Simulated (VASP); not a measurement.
Computed with PBEsol GGA, VASP's PBE PAW potentials (set 64) (plane waves; VASP).

VASP ran on this input.

### INCAR
```
# general
SYSTEM             =ZnS
PREC               =Accurate
ENCUT              =500
LREAL              =.FALSE.   # projection in real space or not
LASPH              =.TRUE.

# electronic loop
EDIFF              =1E-6   # SCF stop (eV)
NELM               =100
ALGO               =Normal   # blocked Davidson
LMAXMIX            =4

# smearing
ISMEAR             =0   # Gaussian
SIGMA              =0.05   # width (eV)

# functional
GGA                =PS   # PBEsol

# ions
IBRION             =2   # conjugate gradients
NSW                =30   # most ionic steps
ISIF               =3   # ions, shape and volume
EDIFFG             =-0.01

# output
LWAVE              =.FALSE.
LCHARG             =.FALSE.

# other
LATTICE_CONSTRAINTS=.FALSE. .FALSE. .TRUE.
```

POSCAR:
```
ZnS
1.0
  5.3497156843   0.0000000000   0.0000000000
  0.0000000000   3.7886143838   0.0000000000
  0.0000000000   0.0000000000   3.7985202859
Zn S
2 2
Cart
  0.0000000000   0.0000000000   0.0000000000
  2.6748578422   1.8943071919   1.8992601430
  1.3374289211   0.0000000000   1.8992601430
  4.0122867632   1.8943071919   3.7985202859
```

**KPOINTS**
```
kpoints
0
G
  4 6 6
0 0 0
```

POTCAR, in this order: Zn S (PBE.64 set). Program: vasp_std.

Output

### OUTCAR
```
 ion  position               nearest neighbor table
   1  0.000  0.000  0.000-   4 2.32   4 2.32   3 2.32   3 2.32
   2  0.500  0.500  0.500-   3 2.32   3 2.32   4 2.32   4 2.32
   3  0.250  0.000  0.500-   2 2.32   2 2.32   1 2.32   1 2.32
   4  0.750  0.500  0.000-   1 2.32   1 2.32   2 2.32   2 2.32
  LATTYP: Found a simple orthorhombic cell.
 ALAT       =     3.7886143838
 B/A-ratio  =     1.0026146504
 C/A-ratio  =     1.4120507242
 Subroutine PRICEL returns following result:
  LATTYP: Found a body centered orthorhombic cell.
 ALAT       =     3.7886143838
 B/A-ratio  =     1.0026146504
 C/A-ratio  =     1.4120507242
 Subroutine GETGRP returns: Found  4 space group operations
The static configuration has the point symmetry C_2v.
The dynamic configuration has the point symmetry C_2v.
 Subroutine INISYM returns: Found  4 space group operations
 Subroutine IBZKPT returns following result:
 Found     48 irreducible k-points:

 Following reciprocal coordinates:
            Coordinates               Weight
  0.000000  0.000000  0.000000      1.000000
  0.250000  0.000000  0.000000      2.000000
  0.500000  0.000000  0.000000      1.000000
  0.000000  0.166667  0.000000      2.000000
  0.250000  0.166667  0.000000      4.000000
  0.500000  0.166667  0.000000      2.000000
  0.000000  0.333333  0.000000      2.000000
  0.250000  0.333333  0.000000      4.000000
  0.500000  0.333333  0.000000      2.000000
  0.000000  0.500000  0.000000      1.000000
  0.250000  0.500000  0.000000      2.000000
  0.500000  0.500000  0.000000      1.000000
  0.000000  0.000000  0.166667      2.000000
  0.250000  0.000000  0.166667      4.000000
  0.500000  0.000000  0.166667      2.000000
  0.000000  0.166667  0.166667      4.000000
  0.250000  0.166667  0.166667      8.000000
  0.500000  0.166667  0.166667      4.000000
  0.000000  0.333333  0.166667      4.000000
  0.250000  0.333333  0.166667      8.000000
  0.500000  0.333333  0.166667      4.000000
  0.000000  0.500000  0.166667      2.000000
  0.250000  0.500000  0.166667      4.000000
  0.500000  0.500000  0.166667      2.000000
  0.000000  0.000000  0.333333      2.000000
  0.250000  0.000000  0.333333      4.000000
  0.500000  0.000000  0.333333      2.000000
  0.000000  0.166667  0.333333      4.000000
  0.250000  0.166667  0.333333      8.000000
  0.500000  0.166667  0.333333      4.000000
  0.000000  0.333333  0.333333      4.000000
  0.250000  0.333333  0.333333      8.000000
  0.500000  0.333333  0.333333      4.000000
  0.000000  0.500000  0.333333      2.000000
  0.250000  0.500000  0.333333      4.000000
  0.500000  0.500000  0.333333      2.000000
  0.000000  0.000000  0.500000      1.000000
  0.250000  0.000000  0.500000      2.000000
  0.500000  0.000000  0.500000      1.000000
  0.000000  0.166667  0.500000      2.000000
   k-points           NKPTS =     48   k-points in BZ     NKDIM =     48   number of bands    NBANDS=     22
   number of dos      NEDOS =    301   number of ions     NIONS =      4
   total plane-waves  NPLWV =  31360
   dimension x,y,z NGX =    40 NGY =   28 NGZ =   28
   dimension x,y,z NGXF=    80 NGYF=   56 NGZF=   56
   ions per type =               2   2
   PREC   = accura    normal or accurate (medium, high low for compatibility)
   ISTART =      0    job   : 0-new  1-cont  2-samecut
   ICHARG =      2    charge: 1-file 2-atom 10-const
   ISPIN  =      1    spin polarized calculation?
   LNONCOLLINEAR =      F non collinear calculations
   LSORBIT =      F    spin-orbit coupling
...
```

File OSZICAR:
```
       N       E                     dE             d eps       ncg     rms          rms(c)
DAV:   1     0.232482168864E+03    0.23248E+03   -0.17477E+04  2112   0.193E+03
DAV:   2     0.627378460584E+01   -0.22621E+03   -0.22056E+03  2208   0.372E+02
DAV:   3    -0.154775662010E+02   -0.21751E+02   -0.21625E+02  2550   0.117E+02
DAV:   4    -0.159821836029E+02   -0.50462E+00   -0.50410E+00  2448   0.186E+01
DAV:   5    -0.159912238958E+02   -0.90403E-02   -0.90396E-02  2538   0.248E+00    0.102E+01
DAV:   6    -0.151645696307E+02    0.82665E+00   -0.22117E+00  2938   0.473E+01    0.779E+00
DAV:   7    -0.151935764712E+02   -0.29007E-01   -0.18389E+00  2136   0.820E+00    0.341E+00
DAV:   8    -0.151753074484E+02    0.18269E-01   -0.80652E-02  2896   0.390E+00    0.114E+00
DAV:   9    -0.151747158070E+02    0.59164E-03   -0.19923E-02  2842   0.232E+00    0.254E-01
DAV:  10    -0.151748295994E+02   -0.11379E-03   -0.10247E-03  2490   0.367E-01    0.169E-01
DAV:  11    -0.151749399953E+02   -0.11040E-03   -0.19352E-04  2358   0.169E-01    0.849E-02
DAV:  12    -0.151749364071E+02    0.35882E-05   -0.39062E-05  2556   0.118E-01    0.121E-02
DAV:  13    -0.151749376508E+02   -0.12437E-05   -0.27274E-06  1984   0.209E-02    0.367E-03
DAV:  14    -0.151749377150E+02   -0.64187E-07   -0.60187E-07  1404   0.146E-02
   1 F= -.15174938E+02 E0= -.15174938E+02  d E =-.151749E+02
       N       E                     dE             d eps       ncg     rms          rms(c)
DAV:   1    -0.151754508613E+02   -0.51321E-03   -0.18089E-02  2468   0.164E+00    0.178E-01
DAV:   2    -0.151751007087E+02    0.35015E-03   -0.26297E-03  2424   0.104E+00    0.738E-02
DAV:   3    -0.151750252540E+02    0.75455E-04   -0.13246E-04  2460   0.120E-01    0.379E-02
DAV:   4    -0.151750011915E+02    0.24063E-04   -0.41333E-05  2338   0.646E-02    0.101E-02
DAV:   5    -0.151750013732E+02   -0.18167E-06   -0.11246E-05  2348   0.430E-02    0.539E-03
DAV:   6    -0.151750014758E+02   -0.10259E-06   -0.15050E-06  1222   0.169E-02
   2 F= -.15175001E+02 E0= -.15175001E+02  d E =-.637607E-04
```

**OUTCAR**
```
------------------------ aborting loop because EDIFF is reached ----------------------------------------
  FORCE on cell =-STRESS in cart. coord.  units (eV):
  Direction    XX          YY          ZZ          XY          YZ          ZX
  --------------------------------------------------------------------------------------
  Total        0.0629380      0.0672193     -0.0074276      0.0000000      0.0000000      0.0000000
  in kB        1.3110901      1.4002767     -0.1547281      0.0000000      0.0000000      0.0000000
  external PRESSURE =       0.8522129 kB  Pullay stress =       0.0000000 kB
  volume of cell :       76.91
      direct lattice vectors                 reciprocal lattice vectors
     5.349715684  0.000000000  0.000000000     0.186925822  0.000000000  0.000000000
     0.000000000  3.788614384  0.000000000     0.000000000  0.263948742  0.000000000
     0.000000000  0.000000000  3.794721289     0.000000000  0.000000000  0.263523965
  FREE ENERGIE OF THE ION-ELECTRON SYSTEM (eV)
  ---------------------------------------------------
  free  energy   TOTEN  =       -15.1750014758 eV

  energy  without entropy=      -15.1750014758  energy(sigma->0) =      -15.17500148

 reached required accuracy - stopping structural energy minimisation
```
(Selected blocks of OUTCAR.)

File CONTCAR:
```
ZnS
   1.00000000000000
     5.3497156843000004    0.0000000000000000    0.0000000000000000
     0.0000000000000000    3.7886143838000002    0.0000000000000000
     0.0000000000000000    0.0000000000000000    3.7947212892397477
  Zn              S
     2     2
Direct
     0.0001423783073616    0.0000000000000000    1.0000000000000000
     0.5001423783073616    0.5000000000000000    0.5000000000000000
     0.2498576216926384    0.0000000000000000    0.5000000000000000
     0.7498576216926384    0.5000000000000000    1.0000000000000000
```

The compound is ZnS in the zinc blende structure. This cell stands for a (110) film held at an in-plane strain of +0 % and +0 %: a bulk cell without surfaces, with a and b fixed and only c free. Unstrained zinc blende is cubic, so b and c should both equal a/√2. Their small departures from it, and the small change of c here, are numerical (k-mesh and stopping threshold), not a property of ZnS. Symmetry was kept, so distortions that lower it aren't found.
